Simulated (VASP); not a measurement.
Input for VASP

### KPOINTS
```
Regular mesh
0
Gamma
7 7 2
```

POSCAR:
```
MoSe2
1
    3.3193404451     0.0000000000    -0.0000000000
   -1.6596702225     2.8746335815    -0.0000000000
    0.0000000000    -0.0000000000    13.6051317556
Mo Se
2 4
Direct
  0.6666670000   0.3333330000   0.7500000000
  0.3333330000   0.6666670000   0.2500000000
  0.6666670000   0.3333330000   0.3717721070
  0.3333330000   0.6666670000   0.8717721070
  0.3333330000   0.6666670000   0.6282278930
  0.6666670000   0.3333330000   0.1282278930
```

**INCAR**
```
LWAVE  =  .FALSE.
LASPH  =  .TRUE.
PREC  =  Accurate
EDIFF  =  1E-6   # SCF stop (eV)
ISMEAR  =  0   # Gaussian
NELM  =  100
IBRION  =  2
ENCUT  =  480   # plane-wave cut-off (eV)
LCHARG  =  .FALSE.
EDIFFG  =  -0.02
METAGGA  =  R2SCAN
LREAL  =  .FALSE.   # projection in real space or not
NSW  =  60   # most ionic steps
SIGMA  =  0.05
ALGO  =  Normal
ISIF  =  3
LMAXMIX  =  4   # l cut-off of mixed one-centre charges
LMIXTAU  =  .TRUE.
SYSTEM  =  MoSe2
```

POTCAR, in this order: Mo_sv Se (PBE.64 set). Program: vasp_std.

### Question
Write an equivalent input for the unnamed code.

### Answer
One equivalent input (not run):
Unnamed-code input:
```yaml
crystal:
  lattice:
    - [3.3193404, 0.0000000, 0.0000000]
    - [-1.6596702, 2.8746336, 0.0000000]
    - [0.0000000, 0.0000000, 13.6051318]
  atoms:
    - { symbol: Mo, position: [0.6666670, 0.3333330, 0.7500000] }
    - { symbol: Mo, position: [0.3333330, 0.6666670, 0.2500000] }
    - { symbol: Se, position: [0.6666670, 0.3333330, 0.3717721] }
    - { symbol: Se, position: [0.3333330, 0.6666670, 0.8717721] }
    - { symbol: Se, position: [0.3333330, 0.6666670, 0.6282279] }
    - { symbol: Se, position: [0.6666670, 0.3333330, 0.1282279] }
kpoints:
  mp_grid: { grid: [7, 7, 2] }
hamiltonian:
  xc: r2scan
  pseudopotentials: { kind: paw }
scf:
  occupations: { method: gaussian, width: 0.05 }
  max_iter: 100
relax:
  max_steps: 60
  f_tol: 0.02
  cell: {}
output: { forces: true, stress: true, eigenvalues: true }
```
What does not carry over: each code has its own PAW files, so the cut-off isn't converted (ENCUT is set for VASP's; basis.ecutwfc is left out, and the unnamed code then takes the one that its files recommend); the unnamed code stops its SCF on the density residual and VASP on the energy change (EDIFF).

The compound is MoSe2 in the 2H layered structure. It was relaxed first, which changed the volume by +7 %. The start is the result of an earlier pass.
